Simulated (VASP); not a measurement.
Calculation: PBE GGA with D3 dispersion (Becke-Johnson damping), VASP's PBE PAW potentials (set 64) (plane waves; VASP 6.6.1).

Input for VASP

INCAR:
```
# general
SYSTEM   =  WSe2 slab of WSe2/Ni
PREC     =  Normal
ENCUT    =  350   # plane-wave cut-off (eV)
LREAL    =  Auto   # projection in real space or not
LASPH    =  .TRUE.   # aspherical one-centre terms
SYMPREC  =  1E-4

# electronic loop
EDIFF    =  1E-5
NELM     =  100
NELMIN   =  4
ALGO     =  Normal   # blocked Davidson
LMAXMIX  =  6

# smearing
ISMEAR   =  0
SIGMA    =  0.05   # width (eV)

# functional
GGA      =  PE   # PBE
IVDW     =  12   # D3, Becke-Johnson

# ions
IBRION   =  2   # conjugate gradients
NSW      =  70
ISIF     =  2
EDIFFG   =  -0.03

# output
LWAVE    =  .TRUE.
LCHARG   =  .FALSE.

# other
LDIPOL   =  .TRUE.
IDIPOL   =  3
DIPOL    =  0.5 0.5 0.5
```

POSCAR:
```
WSe2 slab of WSe2/Ni
1
    6.5600000000     0.0000000000     0.0000000000
   -3.2800000000     5.6811260000     0.0000000000
    0.0000000000     0.0000000000    18.3436800000
W Se
4 8
Direct
  0.3333330000   0.1666670000   0.5000000000
  0.3333330000   0.6666670000   0.5000000000
  0.8333330000   0.1666670000   0.5000000000
  0.8333330000   0.6666670000   0.5000000000
  0.1666670000   0.3333330000   0.5911400000
  0.1666670000   0.3333330000   0.4088600000
  0.1666670000   0.8333330000   0.5911400000
  0.1666670000   0.8333330000   0.4088600000
  0.6666670000   0.3333330000   0.5911400000
  0.6666670000   0.3333330000   0.4088600000
  0.6666670000   0.8333330000   0.5911400000
  0.6666670000   0.8333330000   0.4088600000
```

File KPOINTS:
```
Regular mesh
0
gamma
  4 4 1
```

POTCAR, in this order: W Se (PBE.64 set). Program: vasp_std.

What VASP printed:

OSZICAR:
```
       N       E                     dE             d eps       ncg     rms          rms(c)
DAV:   1     0.491364782351E+03    0.49136E+03   -0.20846E+04   344   0.938E+02
DAV:   2    -0.191924503727E+02   -0.51056E+03   -0.50056E+03   525   0.219E+02
DAV:   3    -0.883937470442E+02   -0.69201E+02   -0.68902E+02   392   0.916E+01
DAV:   4    -0.906509175206E+02   -0.22572E+01   -0.22505E+01   493   0.186E+01
DAV:   5    -0.907107414139E+02   -0.59824E-01   -0.59758E-01   520   0.266E+00    0.458E+01
DAV:   6    -0.875256592989E+02    0.31851E+01   -0.20437E+01   501   0.147E+01    0.186E+01
DAV:   7    -0.869766460538E+02    0.54901E+00   -0.96013E+00   477   0.112E+01    0.107E+01
DAV:   8    -0.866328997023E+02    0.34375E+00   -0.13914E+00   504   0.482E+00    0.126E+00
DAV:   9    -0.866259295392E+02    0.69702E-02   -0.18510E-01   533   0.155E+00    0.428E-01
DAV:  10    -0.866201115715E+02    0.58180E-02   -0.31539E-02   488   0.639E-01    0.364E-01
DAV:  11    -0.866195158715E+02    0.59570E-03   -0.50852E-03   485   0.279E-01    0.120E-01
DAV:  12    -0.866184399804E+02    0.10759E-02   -0.41770E-03   432   0.212E-01    0.502E-02
DAV:  13    -0.866187467802E+02   -0.30680E-03   -0.89376E-04   496   0.928E-02    0.481E-02
DAV:  14    -0.866190724434E+02   -0.32566E-03   -0.15251E-04   456   0.476E-02    0.185E-02
DAV:  15    -0.866191498249E+02   -0.77381E-04   -0.55077E-05   389   0.218E-02    0.137E-02
DAV:  16    -0.866193204219E+02   -0.17060E-03   -0.67982E-05   392   0.251E-02    0.111E-02
DAV:  17    -0.866194057319E+02   -0.85310E-04   -0.12563E-05   325   0.124E-02    0.125E-02
DAV:  18    -0.866195298234E+02   -0.12409E-03   -0.54568E-06   296   0.708E-03    0.426E-03
DAV:  19    -0.866195846548E+02   -0.54831E-04   -0.33000E-06   293   0.504E-03    0.425E-03
DAV:  20    -0.866196187222E+02   -0.34067E-04   -0.25617E-06   288   0.327E-03    0.164E-03
DAV:  21    -0.866196334662E+02   -0.14744E-04   -0.15164E-06   272   0.303E-03    0.119E-03
DAV:  22    -0.866196357194E+02   -0.22532E-05   -0.44771E-07   232   0.187E-03
   1 F= -.90701272E+02 E0= -.90701272E+02  d E =-.907013E+02
       N       E                     dE             d eps       ncg     rms          rms(c)
DAV:   1    -0.866297371407E+02   -0.10104E-01   -0.39409E-01   364   0.230E+00    0.312E-01
DAV:   2    -0.866316072264E+02   -0.18701E-02   -0.24361E-02   424   0.622E-01    0.375E-01
DAV:   3    -0.866315899723E+02    0.17254E-04   -0.41948E-04   480   0.846E-02    0.320E-01
DAV:   4    -0.866315338355E+02    0.56137E-04   -0.35767E-04   480   0.716E-02    0.127E-01
DAV:   5    -0.866315250139E+02    0.88217E-05   -0.75080E-05   456   0.332E-02
   2 F= -.90706501E+02 E0= -.90706501E+02  d E =-.522914E-02
       N       E                     dE             d eps       ncg     rms          rms(c)
DAV:   1    -0.866360114069E+02   -0.44776E-02   -0.15465E-01   358   0.144E+00    0.221E-01
DAV:   2    -0.866367519029E+02   -0.74050E-03   -0.97465E-03   432   0.386E-01    0.239E-01
DAV:   3    -0.866367407777E+02    0.11125E-04   -0.17444E-04   480   0.557E-02    0.198E-01
DAV:   4    -0.866367120048E+02    0.28773E-04   -0.62594E-05   432   0.318E-02    0.595E-02
DAV:   5    -0.866367063833E+02    0.56215E-05   -0.93250E-06   256   0.124E-02
   3 F= -.90707502E+02 E0= -.90707502E+02  d E =-.623063E-02
```

**OUTCAR**
```
------------------------ aborting loop because EDIFF is reached ----------------------------------------
 Edisp (eV)   -4.07080
  FORCE on cell =-STRESS in cart. coord.  units (eV):
  Direction    XX          YY          ZZ          XY          YZ          ZX
  --------------------------------------------------------------------------------------
  Total      -0.00155    -0.00155    -0.55545     0.00000     0.00000     0.00000
  in kB      -0.00363    -0.00363    -1.30176     0.00000     0.00000     0.00000
  external pressure =       -0.44 kB  Pullay stress =        0.00 kB
  volume of cell :      683.64
      direct lattice vectors                 reciprocal lattice vectors
     6.560000000  0.000000000  0.000000000     0.152439024  0.088010722  0.000000000
    -3.280000000  5.681126000  0.000000000     0.000000000  0.176021444  0.000000000
     0.000000000  0.000000000 18.343680000     0.000000000  0.000000000  0.054514688
 POSITION                                       TOTAL-FORCE (eV/Angst)
 -----------------------------------------------------------------------------------
      1.64000      0.94686      9.17184        -0.000000      0.000000     -0.000000
     -0.00000      3.78742      9.17184         0.000000      0.000000     -0.000000
      4.92000      0.94686      9.17184        -0.000000      0.000000     -0.000000
      3.28000      3.78742      9.17184        -0.000000      0.000000     -0.000000
      0.00000      1.89371     10.85571         0.000000     -0.000000     -0.014126
      0.00000      1.89371      7.48797        -0.000000     -0.000000      0.014126
     -1.64000      4.73427     10.85571         0.000000      0.000000     -0.014126
     -1.64000      4.73427      7.48797         0.000000      0.000000      0.014126
      3.28000      1.89371     10.85571        -0.000000     -0.000000     -0.014126
      3.28000      1.89371      7.48797        -0.000000     -0.000000      0.014126
      1.64000      4.73427     10.85571        -0.000000      0.000000     -0.014126
      1.64000      4.73427      7.48797         0.000000      0.000000      0.014126
 -----------------------------------------------------------------------------------
    total drift:                               -0.009280      0.005356      0.000000
  FREE ENERGIE OF THE ION-ELECTRON SYSTEM (eV)
  ---------------------------------------------------
  free  energy   TOTEN  =       -90.7075024399 eV

  energy  without entropy=      -90.7075024399  energy(sigma->0) =      -90.70750244

 reached required accuracy - stopping structural energy minimisation
```
(Selected blocks of OUTCAR.)

File CONTCAR:
```
WSe2 slab of WSe2/Ni
   1.00000000000000
     6.5599999999999996    0.0000000000000000    0.0000000000000000
    -3.2799999999999998    5.6811259999999999    0.0000000000000000
     0.0000000000000000    0.0000000000000000   18.3436799999999991
  W               Se
     4     8
Direct
     0.3333330000000032    0.1666669999999968    0.5000000000000000
     0.3333330000000032    0.6666669999999968    0.5000000000000000
     0.8333330000000032    0.1666669999999968    0.5000000000000000
     0.8333330000000032    0.6666669999999968    0.5000000000000000
     0.1666669999999968    0.3333330000000032    0.5917958530167967
     0.1666669999999968    0.3333330000000032    0.4082041469832032
     0.1666669999999968    0.8333330000000032    0.5917958530167967
     0.1666669999999968    0.8333330000000032    0.4082041469832032
     0.6666669999999968    0.3333330000000032    0.5917958530167968
     0.6666669999999968    0.3333330000000032    0.4082041469832032
     0.6666669999999968    0.8333330000000032    0.5917958530167967
     0.6666669999999968    0.8333330000000032    0.4082041469832032
```

The cell is a thin slab with vacuum, built from WSe2 (2H layered).
